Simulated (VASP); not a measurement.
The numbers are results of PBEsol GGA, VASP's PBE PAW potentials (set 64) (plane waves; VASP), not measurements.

VASP ran on this input.

File KPOINTS:
```
Automatic mesh
0
Gamma
11 11 6
0 0 0
```

POSCAR:
```
Tm
1
    1.7509026644    -3.0326524422     0.0000000000
    1.7509026644     3.0326524422     0.0000000000
    0.0000000000     0.0000000000     5.3989870461
Tm
2
Direct
  0.3333330000   0.6666670000   0.2500000000
  0.6666670000   0.3333330000   0.7500000000
```

### INCAR
```
# general
SYSTEM =Tm
PREC   =Accurate
ENCUT  =400   # plane-wave cut-off (eV)
LREAL  =.False.
LASPH  =.True.

# electronic loop
EDIFF  =1E-8
NELM   =100   # most electronic steps
ALGO   =Normal   # blocked Davidson
LMAXMIX=6   # l cut-off of mixed one-centre charges

# smearing
ISMEAR =1   # Methfessel-Paxton
SIGMA  =0.1   # width (eV)

# functional
GGA    =PS   # PBEsol

# ions
IBRION =1   # quasi-Newton
NSW    =30   # most ionic steps
ISIF   =2   # forces and stress, cell fixed
EDIFFG =-0.001   # ionic stop

# output
LWAVE  =.False.
LCHARG =.False.
```

POTCAR, in this order: Tm_3 (PBE.64 set). Program: vasp_std.

What VASP printed:

**OSZICAR**
```
       N       E                     dE             d eps       ncg     rms          rms(c)
DAV:   1     0.532429055100E+02    0.53243E+02   -0.75162E+03  1688   0.110E+03
DAV:   2    -0.610154333439E+01   -0.59344E+02   -0.58210E+02  1783   0.348E+02
DAV:   3    -0.970936197774E+01   -0.36078E+01   -0.33597E+01  2769   0.554E+01
DAV:   4    -0.979033717077E+01   -0.80975E-01   -0.79653E-01  2629   0.669E+00
DAV:   5    -0.979119758122E+01   -0.86041E-03   -0.86019E-03  2354   0.646E-01    0.244E+01
DAV:   6    -0.979110852512E+01    0.89056E-04   -0.30476E-02  2609   0.198E+00    0.145E+01
DAV:   7    -0.980528341922E+01   -0.14175E-01   -0.55080E-02  2520   0.262E+00    0.370E-01
DAV:   8    -0.980491550724E+01    0.36791E-03   -0.30621E-03  2167   0.515E-01    0.740E-02
DAV:   9    -0.980492041320E+01   -0.49060E-05   -0.22469E-04  2721   0.162E-01    0.280E-02
DAV:  10    -0.980491561023E+01    0.48030E-05   -0.17828E-05  2244   0.375E-02    0.318E-02
DAV:  11    -0.980491568244E+01   -0.72215E-07   -0.15758E-06  2184   0.135E-02    0.346E-03
DAV:  12    -0.980491583035E+01   -0.14791E-06   -0.23025E-07  2643   0.465E-03    0.117E-03
DAV:  13    -0.980491581051E+01    0.19838E-07   -0.62866E-09  1142   0.824E-04    0.206E-04
DAV:  14    -0.980491580944E+01    0.10789E-08   -0.10286E-09  1102   0.561E-04
   1 F= -.98049158E+01 E0= -.98059878E+01  d E =-.980492E+01
```

### OUTCAR
```
------------------------ aborting loop because EDIFF is reached ----------------------------------------
  FORCE on cell =-STRESS in cart. coord.  units (eV):
  Direction    XX          YY          ZZ          XY          YZ          ZX
  --------------------------------------------------------------------------------------
  Total       -0.0140001     -0.0140001     -0.0100038      0.0000000      0.0000000      0.0000000
  in kB       -0.3912136     -0.3912137     -0.2795422      0.0000000      0.0000000      0.0000000
  external PRESSURE =      -0.3539898 kB  Pullay stress =       0.0000000 kB
  volume of cell :       57.34
      direct lattice vectors                 reciprocal lattice vectors
     1.750902664 -3.032652442  0.000000000     0.285566988 -0.164872174  0.000000000
     1.750902664  3.032652442  0.000000000     0.285566988  0.164872174  0.000000000
     0.000000000  0.000000000  5.398987046     0.000000000  0.000000000  0.185219929
 POSITION                                       TOTAL-FORCE (eV/Angst)
 -----------------------------------------------------------------------------------
      1.75090      1.01089      1.34975        -0.000000     -0.000000      0.000000
      1.75090     -1.01089      4.04924         0.000000      0.000000      0.000000
 -----------------------------------------------------------------------------------
    total drift:                                0.000000      0.000067     -0.000012
  FREE ENERGIE OF THE ION-ELECTRON SYSTEM (eV)
  ---------------------------------------------------
  free  energy   TOTEN  =        -9.8049158094 eV

  energy  without entropy=       -9.8081318042  energy(sigma->0) =       -9.80598781

 reached required accuracy - stopping structural energy minimisation
```
(Selected blocks of OUTCAR.)

**OUTCAR**
```
 val. band max:        2.9587061531   @ k =   0.1818   0.1818   0.1667

 cond. band min:       3.0030791033   @ k =   0.4545   0.0909   0.3333


 Fermi energy:         2.9956935910

 k-point     1 :       0.0000    0.0000    0.0000
  band No.  band energies     occupation
      1     -22.5884      2.00000
      2     -22.0180      2.00000
      3     -22.0180      2.00000
      4     -21.8991      2.00000
      5     -21.8991      2.00000
      6     -21.8403      2.00000
      7      -2.8090      2.00000
      8       0.6157      2.00000
      9       4.2096     -0.00000
     10       5.0241      0.00000
     11       5.0241      0.00000
     12       5.5990      0.00000
     13       5.8264      0.00000

 k-point     2 :       0.0909    0.0000    0.0000
  band No.  band energies     occupation
      1     -22.5707      2.00000
      2     -22.0519      2.00000
      3     -22.0300      2.00000
      4     -21.9353      2.00000
      5     -21.9031      2.00000
      6     -21.8496      2.00000
      7      -2.6026      2.00000
      8       0.8169      2.00000
      9       3.9878     -0.00000
     10       4.5432     -0.00000
     11       5.2204      0.00000
     12       5.5675      0.00000
     13       5.9731      0.00000

 k-point     3 :       0.1818    0.0000    0.0000
  band No.  band energies     occupation
      1     -22.5204      2.00000
      2     -22.1430      2.00000
      3     -22.0611      2.00000
      4     -22.0296      2.00000
      5     -21.9149      2.00000
      6     -21.8771      2.00000
      7      -2.0155      2.00000
      8       1.3448      2.00000
      9       3.4458     -0.00000
     10       3.8182     -0.00000
     11       5.0338      0.00000
     12       5.5390      0.00000
     13       5.6174      0.00000

 k-point     4 :       0.2727   -0.0000    0.0000
  band No.  band energies     occupation
      1     -22.4456      2.00000
      2     -22.2631      2.00000
      3     -22.1469      2.00000
...
```

The 4f electrons are frozen in the core of the lanthanide potential, so 4f levels and their magnetism are missing. Tm is a metal here: bands cross the Fermi energy, and the printed band maximum and minimum don't mark a gap.

The crystal is elemental Tm in the hcp structure. It was relaxed first. The start is the result of an earlier pass.
